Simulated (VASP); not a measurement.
Data:

```
Pt3Ti
1.0
    3.92633     0.00000     0.00000
    0.00000     3.92633     0.00000
    0.00000     0.00000     3.92633
Ti Pt
1 3
Direct
  0.00000   0.00000   0.00000
  0.00000   0.50000   0.50000
  0.50000   0.00000   0.50000
  0.50000   0.50000   0.00000
```

Level of theory: TPSS meta-GGA, VASP's PBE PAW potentials (set 64) (plane waves; VASP 6.6.1). Settings: 520 eV cut-off, 9×9×9 Γ-centred mesh, tetrahedra with Blöchl corrections, potentials Ti_sv Pt.

Unless said otherwise, spin-orbit coupling is left out, though it shifts the bands of the heavy elements here.

### Question
Tabulate the total density of states (states/eV per cell) against energy (eV; zero at the valence-band maximum or, without a gap, the Fermi level). Stop at 0.61 eV: the run held only 25 bands, too few for the states higher up.

### Answer

```
E (eV) | DOS (states/eV)
    -9.91 |  0.04
    -9.35 | # 0.24
    -8.78 | ## 0.37
    -8.22 | ### 0.57
    -7.66 | #### 0.98
    -7.09 | ####### 1.56
    -6.53 | ######################### 5.50
    -6.06 | ############################ 6.29
    -5.50 | #################### 4.51
    -4.93 | ###################### 4.84
    -4.37 | ########################## 5.88
    -3.80 | ################## 4.09
    -3.24 | ############################## 6.69
    -2.68 | ############################## 6.63
    -2.11 | ################# 3.69
    -1.55 | ################# 3.86
    -0.98 | ######### 2.07
    -0.42 | ###### 1.42
     0.05 | ###### 1.31
     0.61 | ######################### 5.60
```
Within 2 eV below the Fermi level the largest weight inside VASP's projection spheres is Pt d.

The compound is Pt3Ti in the L1_2 structure. It was relaxed first.
